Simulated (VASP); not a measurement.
OSZICAR of a VASP run on MnAs (atoms displaced from the space group 194 structure):

**OSZICAR**
```
       N       E                     dE             d eps       ncg     rms          rms(c)
DAV:   1     0.247057532309E+03    0.24706E+03   -0.14971E+04  4520   0.103E+03
DAV:   2    -0.188191878076E+02   -0.26588E+03   -0.25501E+03  4072   0.328E+02
DAV:   3    -0.332481245767E+02   -0.14429E+02   -0.14078E+02  4552   0.840E+01
DAV:   4    -0.335210876792E+02   -0.27296E+00   -0.27213E+00  4362   0.110E+01
DAV:   5    -0.335244270702E+02   -0.33394E-02   -0.33383E-02  4480   0.139E+00    0.180E+01
DAV:   6    -0.349217467926E+02   -0.13973E+01   -0.37704E+01  4124   0.606E+01    0.228E+01
DAV:   7    -0.307451698686E+02    0.41766E+01   -0.18125E+01  4120   0.450E+01    0.551E+00
DAV:   8    -0.309532992024E+02   -0.20813E+00   -0.21040E+00  4550   0.117E+01    0.597E+00
DAV:   9    -0.307891550456E+02    0.16414E+00   -0.11510E+00  4836   0.105E+01    0.297E+00
DAV:  10    -0.307573792354E+02    0.31776E-01   -0.14846E-01  4410   0.354E+00    0.106E+00
DAV:  11    -0.307582260516E+02   -0.84682E-03   -0.13832E-02  4300   0.934E-01    0.526E-01
DAV:  12    -0.307583502261E+02   -0.12417E-03   -0.17261E-03  4192   0.445E-01    0.229E-01
DAV:  13    -0.307583768944E+02   -0.26668E-04   -0.53472E-04  4490   0.268E-01    0.705E-02
DAV:  14    -0.307583845608E+02   -0.76664E-05   -0.87513E-05  4568   0.978E-02    0.221E-02
DAV:  15    -0.307583845010E+02    0.59857E-07   -0.92790E-06  4202   0.328E-02
   1 F= -.30758385E+02 E0= -.30699825E+02  d E =-.117119E+00  mag=     5.8626
```

Which electronic solver shows in the log?

It is blocked Davidson (ALGO = Normal, or the opening steps of other solvers). The INCAR had ALGO = Normal.

How was spin treated?

Collinear spin (ISPIN = 2): the summary line carries one mag value, 5.86 μB in the cell.

Can the final energy be trusted as converged?

Self-consistency was reached. It stopped with EDIFF = 1E-6, NELM = 100 (LDA (Ceperley-Alder, Perdew-Zunger), plane waves, VASP's LDA PAW potentials (set 64)).  The run has a spin-polarised start. Other spin orders were not tried in this run.

The structure comes from a computed database's MnAs entry; how it stands against other phases isn't given here. The cell was not relaxed at this level, atoms are displaced from their ideal sites. The k-mesh is coarse (spacing up to 0.39 per Å, 2π included), so the numbers may not be converged in it.
